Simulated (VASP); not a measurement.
VASP runs on ZnTe (space group F-43m) share one base input (PBE0 hybrid, plane waves, VASP's PBE PAW potentials (set 64)) and change the settings named in each case.

### INCAR
```
SYSTEM  =  ZnTe
PREC  =  Accurate; ENCUT  =  300; LREAL  =  .FALSE.
LASPH  =  .TRUE.; ISYM  =  3
EDIFF  =  1E-6; NELM  =  100; ALGO  =  Normal
LMAXMIX  =  4
ISMEAR  =  0; SIGMA  =  0.01
GGA  =  PE; LHFCALC  =  .TRUE.; AEXX  =  0.25
HFRCUT  =  -1; PRECFOCK  =  Fast
ISIF  =  2
LWAVE  =  .FALSE.; LCHARG  =  .FALSE.
```

File POSCAR:
```
ZnTe
1
    0.0000000000     3.0690600000     3.0690600000
    3.0690600000     0.0000000000     3.0690600000
    3.0690600000     3.0690600000     0.0000000000
Zn Te
1 1
Direct
  0.5000000000   0.5000000000   0.5000000000
  0.2500000000   0.2500000000   0.2500000000
```

File KPOINTS:
```
Automatic mesh
0
Gamma
5 5 5
0 0 0
```

POTCAR, in this order: Zn Te (PBE.64 set). Program: vasp_std.

```
change                                                                         E(σ→0) (eV/atom)  pressure (GPa)
-----------------------------------------------------------------------------  ----------------  --------------
base run                                                                                -3.4733           -0.16
AEXX removed, HFRCUT removed, ISYM removed, LHFCALC removed, PRECFOCK removed           -2.5795            1.06
HFRCUT removed, HFSCREEN = 0.2                                                          -3.2175            0.02
KPOINTS 2×2×2 Γ-centred mesh                                                            -2.7599            4.49
KPOINTS 3×3×3 Γ-centred mesh                                                            -3.3455            0.85
KPOINTS 4×4×4 Γ-centred mesh                                                            -3.4496            0.05
KPOINTS 6×6×6 Γ-centred mesh                                                            -3.4796           -0.22
ENCUT = 210                                                                             -3.3344          -16.41
ENCUT = 345                                                                             -3.4765           -0.21
KPOINTS 3×3×3 Γ-centred mesh shifted by (0.5, 0.5, 0.5)                                 -3.4798           -0.23
EDIFF = 1E-03                                                                           -3.4734            0.36
```
 Energies of different potentials or functionals have different zeros.  Unless said otherwise, spin-orbit coupling is left out, though it shifts the bands of the heavy elements here.

Left out are runs that ran out of time, are held back, or changed the cell or the kind of run, fixed moments of cells without a moment, rows past the twelfth, gaps on odd meshes, pressures of charged cells and columns that move by less than the noise.

The structure comes from a computed database's ZnTe entry; how it stands against other phases isn't given here. The cell was not relaxed at this level, its lattice was scaled by up to 2.5 %.
